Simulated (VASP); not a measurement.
A VASP calculation is set up with these files.

### POSCAR
```
TiCo
1
    2.9900000000     0.0000000000     0.0000000000
    0.0000000000     2.9900000000     0.0000000000
    0.0000000000     0.0000000000     2.9900000000
Ti Co
1 1
Direct
  0.0000000000   0.0000000000   0.0000000000
  0.5000000000   0.5000000000   0.5000000000
```

### INCAR
```
SYSTEM = TiCo
PREC = Accurate
ENCUT = 400
EDIFF = 1E-6
NELM = 100
ALGO = Normal
LREAL = .FALSE.
LASPH = .TRUE.
ISMEAR = 1
SIGMA = 0.1
LMAXMIX = 4
LWAVE = .FALSE.
LCHARG = .FALSE.
ISIF = 2
METAGGA = R2SCAN
LEPSILON = .TRUE.
```

KPOINTS:
```
Automatic mesh
0
Gamma
9 9 9
0 0 0
```

POTCAR, in this order: Ti_sv Co (PBE.64 set). Program: vasp_std.

The run wrote:

File standard output:
```
 POSCAR found type information on POSCAR TiCo
 POSCAR found :  2 types and       2 ions
 Reading from existing POTCAR
 Reading from existing POTCAR

 -----------------------------------------------------------------------------
|                                                                             |
|               ----> ADVICE to this user running VASP <----                  |
|                                                                             |
|     You enforced a specific xc type in the INCAR file but a different       |
|     type was found in the POTCAR file.                                      |
|     I HOPE YOU KNOW WHAT YOU ARE DOING!                                     |
|                                                                             |
 -----------------------------------------------------------------------------

 LDA part: xc-table for (None), standard interpolation
 POSCAR, INCAR and KPOINTS ok, starting setup
 WAVECAR not read
 entering main loop
       N       E                     dE             d eps       ncg     rms          rms(c)
DAV:   1     0.126594062490E+03    0.12659E+03   -0.92253E+03   980   0.161E+03
DAV:   2    -0.245845343010E+02   -0.15118E+03   -0.14874E+03   986   0.392E+02
DAV:   3    -0.337807861020E+02   -0.91963E+01   -0.91322E+01  1536   0.106E+02
DAV:   4    -0.340730809313E+02   -0.29229E+00   -0.29063E+00  1152   0.158E+01
DAV:   5    -0.340846565814E+02   -0.11576E-01   -0.11575E-01  1484   0.284E+00    0.155E+01
DAV:   6    -0.287441607665E+02    0.53405E+01   -0.34291E+01  1130   0.945E+01    0.132E+01
DAV:   7    -0.275321998695E+02    0.12120E+01   -0.25333E+01  1558   0.569E+01    0.137E+01
DAV:   8    -0.267051578722E+02    0.82704E+00   -0.81236E+00  1512   0.262E+01    0.186E+00
DAV:   9    -0.266675813335E+02    0.37577E-01   -0.55408E-01  1340   0.515E+00    0.156E+00
DAV:  10    -0.266881620697E+02   -0.20581E-01   -0.91129E-02  1126   0.384E+00    0.136E+00
DAV:  11    -0.266725464999E+02    0.15616E-01   -0.84001E-02  1478   0.339E+00    0.230E-01
DAV:  12    -0.266734862482E+02   -0.93975E-03   -0.31262E-03  1188   0.618E-01    0.163E-01
DAV:  13    -0.266735842498E+02   -0.98002E-04   -0.38635E-04  1436   0.263E-01    0.841E-02
DAV:  14    -0.266736291022E+02   -0.44852E-04   -0.16436E-04  1070   0.145E-01    0.236E-02
DAV:  15    -0.266736346558E+02   -0.55536E-05   -0.26323E-05  1386   0.406E-02    0.174E-02
DAV:  16    -0.266736350756E+02   -0.41983E-06   -0.11315E-05  1208   0.390E-02    0.846E-03
DAV:  17    -0.266736362179E+02   -0.11423E-05   -0.16169E-06   800   0.145E-02    0.178E-03
DAV:  18    -0.266736364162E+02   -0.19836E-06   -0.15070E-07   508   0.509E-03
   1 F= -.26673636E+02 E0= -.26672110E+02  d E =-.457859E-02

 -----------------------------------------------------------------------------
|                                                                             |
|     EEEEEEE  RRRRRR   RRRRRR   OOOOOOO  RRRRRR      ###     ###     ###     |
|     E        R     R  R     R  O     O  R     R     ###     ###     ###     |
|     E        R     R  R     R  O     O  R     R     ###     ###     ###     |
|     EEEEE    RRRRRR   RRRRRR   O     O  RRRRRR       #       #       #      |
|     E        R   R    R   R    O     O  R   R                               |
|     E        R    R   R    R   O     O  R    R      ###     ###     ###     |
|     EEEEEEE  R     R  R     R  OOOOOOO  R     R     ###     ###     ###     |
|                                                                             |
|     You have switched on METAGGA and linear-response routines. This         |
|     combination is currently not supported. If you have selected            |
|     LEPSILON=.TRUE., you can try using LCALCEPS=.TRUE. instead. In all      |
|     other cases, VASP will stop. SOOO sorry...                              |
|                                                                             |
|       ---->  I REFUSE TO CONTINUE WITH THIS SICK JOB ... BYE!!! <----       |
|                                                                             |
 -----------------------------------------------------------------------------
```

Problem. Read input and log: which fault does this run have?
A. LSORBIT needs the non-collinear program vasp_ncl
B. the lattice vectors form a left-handed set
C. LEPSILON was set with a meta-GGA
D. the Γ-only program was given a k-mesh

Solution. C, LEPSILON was set with a meta-GGA. VASP stops with an error: You have switched on METAGGA and linear-response routines. This combination is currently not supported. If you have selected LEPSILON=.TRUE., you can try using LCALCEPS=.TRUE. instead. In all other cases, VASP will stop. SOOO sorry... ----> I REFUSE TO CONTINUE WITH THIS SICK JOB ... BYE!!! <----

In an insulator, the mend is a GGA with LEPSILON, or finite fields (LCALCEPS) with the meta-GGA. TiCo is a metal, for which neither gives a meaningful static dielectric tensor, so here LEPSILON should be left out. The plain static run on this cell (PBE GGA, plane waves, VASP's PBE PAW potentials (set 64)) converges, and its OSZICAR ends with
```
   1 F= -.15613325E+02 E0= -.15611492E+02  d E =-.549948E-02
```

The compound is TiCo in the CsCl type structure. The cell was not relaxed at this level. The run is not spin-polarised, so no magnetic state was tried. The electron count is odd and the run is not spin-polarised, which forces a metal.
